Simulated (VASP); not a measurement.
Calculation: PBE GGA, VASP's PBE PAW potentials (set 64) (plane waves; VASP).

Input for VASP

### INCAR
```
SYSTEM=Al35N35Si
PREC=Normal; ENCUT=400; LREAL=Auto
LASPH=T; ISYM=0; NELECT=283.0
EDIFF=1E-5; NELM=100; NELMIN=4
ALGO=Fast
ISMEAR=0; SIGMA=0.05
GGA=PE
ISPIN=2; MAGMOM=71*0.0423; NUPDOWN=3
IBRION=2; NSW=70; ISIF=2
EDIFFG=-0.03
LWAVE=T; LCHARG=F; LORBIT=10
```

**POSCAR**
```
Al35N35Si
1.0
  4.6932676572  -8.1289780179   0.0000000000
  4.6932676572   8.1289780179   0.0000000000
  0.0000000000   0.0000000000  10.0192026156
Al N Si
35 35 1
direct
  0.2222220000   0.1111110000   0.2500000000
  0.1111110000   0.2222220000   0.0000000000
  0.2222220000   0.1111110000   0.7500000000
  0.1053260000   0.2217910000   0.4987370000
  0.2255760000   0.4447980000   0.2520200000
  0.1111110000   0.5555560000   0.0000000000
  0.2160990000   0.4411860000   0.7524350000
  0.1070830000   0.5576090000   0.4995190000
  0.2222220000   0.7777780000   0.2500000000
  0.1111110000   0.8888890000   0.0000000000
  0.2222220000   0.7777780000   0.7500000000
  0.1111110000   0.8888890000   0.5000000000
  0.5555560000   0.1111110000   0.2500000000
  0.4444440000   0.2222220000   0.0000000000
  0.5555560000   0.1111110000   0.7500000000
  0.4444440000   0.2222220000   0.5000000000
  0.5555560000   0.4444440000   0.2500000000
  0.4444440000   0.5555560000   0.0000000000
  0.5555560000   0.4444440000   0.7500000000
  0.5555560000   0.7777780000   0.2500000000
  0.4444440000   0.8888890000   0.0000000000
  0.5555560000   0.7777780000   0.7500000000
  0.4444440000   0.8888890000   0.5000000000
  0.8888890000   0.1111110000   0.2500000000
  0.7777780000   0.2222220000   0.0000000000
  0.8888890000   0.1111110000   0.7500000000
  0.7777780000   0.2222220000   0.5000000000
  0.8888890000   0.4444440000   0.2500000000
  0.7777780000   0.5555560000   0.0000000000
  0.8888890000   0.4444440000   0.7500000000
  0.7777780000   0.5555560000   0.5000000000
  0.8888890000   0.7777780000   0.2500000000
  0.7777780000   0.8888890000   0.0000000000
  0.8888890000   0.7777780000   0.7500000000
  0.7777780000   0.8888890000   0.5000000000
  0.2234870000   0.1101270000   0.4413940000
  0.1062270000   0.2211310000   0.1894160000
  0.2222220000   0.1111110000   0.9410000000
  0.1081690000   0.2168060000   0.6907480000
  0.1178430000   0.5571310000   0.1934760000
  0.2222220000   0.4444440000   0.9410000000
  0.1123580000   0.5512530000   0.6891520000
  0.2214140000   0.7724210000   0.4380750000
  0.1111110000   0.8888890000   0.1910000000
  0.2222220000   0.7777780000   0.9410000000
  0.1111110000   0.8888890000   0.6910000000
  0.5555560000   0.1111110000   0.4410000000
  0.4444440000   0.2222220000   0.1910000000
  0.5555560000   0.1111110000   0.9410000000
  0.4444440000   0.2222220000   0.6910000000
  0.5622060000   0.4478390000   0.4399230000
  0.4379690000   0.5530850000   0.1888870000
  0.5555560000   0.4444440000   0.9410000000
  0.4460880000   0.5590640000   0.6886670000
  0.5564490000   0.7750140000   0.4394630000
  0.4444440000   0.8888890000   0.1910000000
  0.5555560000   0.7777780000   0.9410000000
  0.4444440000   0.8888890000   0.6910000000
  0.8888890000   0.1111110000   0.4410000000
  0.7777780000   0.2222220000   0.1910000000
  0.8888890000   0.1111110000   0.9410000000
  0.7777780000   0.2222220000   0.6910000000
  0.8888890000   0.4444440000   0.4410000000
  0.7777780000   0.5555560000   0.1910000000
  0.8888890000   0.4444440000   0.9410000000
  0.7777780000   0.5555560000   0.6910000000
  0.8888890000   0.7777780000   0.4410000000
  0.7777780000   0.8888890000   0.1910000000
  0.8888890000   0.7777780000   0.9410000000
  0.7777780000   0.8888890000   0.6910000000
  0.4376220000   0.5518120000   0.5035520000
```

**KPOINTS**
```
Automatic mesh
0
G
 1 1 1
0 0 0
```

POTCAR, in this order: Al N Si (PBE.64 set). Program: vasp_gam.

The moment is held at 3 μB by NUPDOWN, which forces a high-spin state: the lowest empty spin-down level ends below the highest filled spin-up level, so a state of lower moment is likely lower in energy. The cell is charged, with a uniform compensating background. The supercell is sampled at Γ alone, which is coarse: total energies, pressure and levels can be off, energies of defects by several tenths of an eV.

Q: Estimate the energy per atom (σ→0) of this high-spin state after relaxation.

A: 
```json
{
 "energy per atom (σ→0)": "-7.396 eV/atom"
}
```

OSZICAR:
```
...
  15 F= -.52514751E+03 E0= -.52514751E+03  d E =-.208396E-02  mag=     3.0000
       N       E                     dE             d eps       ncg     rms          rms(c)
DAV:   1    -0.525148174409E+03   -0.66181E-03   -0.31628E-01   736   0.145E+00    0.961E-02
RMM:   2    -0.525148524209E+03   -0.34980E-03   -0.51829E-03   720   0.165E-01    0.498E-02
RMM:   3    -0.525148505710E+03    0.18499E-04   -0.61276E-04   721   0.583E-02    0.318E-02
RMM:   4    -0.525148490077E+03    0.15633E-04   -0.19400E-04   721   0.295E-02    0.139E-02
RMM:   5    -0.525148493724E+03   -0.36467E-05   -0.34745E-05   511   0.122E-02
  16 F= -.52514849E+03 E0= -.52514849E+03  d E =-.981219E-03  mag=     3.0000
```

The cell is a supercell with a defect, built from AlN (wurtzite): Si_Al-vac_N, charge +1.
